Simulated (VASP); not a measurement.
A convergence study with VASP on IrO2 (rutile): one setting is varied, all else stays as given below, so the limit is that of these other settings. Each run relaxes cell and ions from the cell shown.

```yaml
crystal:
  lattice:
    - [4.50000, 0.00000, 0.00000]
    - [0.00000, 4.50000, 0.00000]
    - [0.00000, 0.00000, 3.15000]
  atoms:
    - { symbol: Ir, position: [0.00000, 0.00000, 0.00000] }
    - { symbol: Ir, position: [0.50000, 0.50000, 0.50000] }
    - { symbol: O, position: [0.30800, 0.30800, 0.00000] }
    - { symbol: O, position: [0.80800, 0.19200, 0.50000] }
    - { symbol: O, position: [0.19200, 0.80800, 0.50000] }
    - { symbol: O, position: [0.69200, 0.69200, 0.00000] }
```

These are PBE GGA, VASP's PBE PAW potentials (set 64) (plane waves; VASP) values and carry that method's errors. The tightest run used: 700 eV cut-off, 10×10×14 Γ-centred mesh, first-order Methfessel-Paxton smearing of 0.10 eV, potentials Ir O.

### Question
The settings run are 1×1×2 mesh; 2×2×3 mesh; 3×3×4 mesh; 4×4×5 mesh; 4×4×6 mesh; 5×5×7 mesh; 7×7×9 mesh; 7×7×10 mesh; 8×8×11 mesh; 9×9×12 mesh; 9×9×13 mesh; 10×10×14 mesh. From which on does the relaxed volume stay within 0.05 Å³/atom of the tightest run?

### Answer
From 2×2×3 mesh on: it is off by 0.002 there and by no more than 0.05 in any finer run, while 1×1×2 mesh is off by 0.054.
```csv
setting,relaxed volume (Å³/atom),E (eV/atom),irreducible k-points,difference judged (Å³/atom)
1×1×2 mesh,10.892,-6.9915,2,0.054
2×2×3 mesh,10.944,-7.0238,6,0.002
3×3×4 mesh,10.940,-7.0527,9,0.006
4×4×5 mesh,10.946,-7.0485,18,0.001
4×4×6 mesh,10.946,-7.0460,24,0.000
5×5×7 mesh,10.951,-7.0439,24,0.004
7×7×9 mesh,10.948,-7.0463,50,0.001
7×7×10 mesh,10.948,-7.0467,60,0.001
8×8×11 mesh,10.946,-7.0471,90,0.000
9×9×12 mesh,10.947,-7.0468,105,0.001
9×9×13 mesh,10.948,-7.0466,105,0.001
10×10×14 mesh,10.946,-7.0468,168,0.000
```

The compound is IrO2 in the rutile structure.
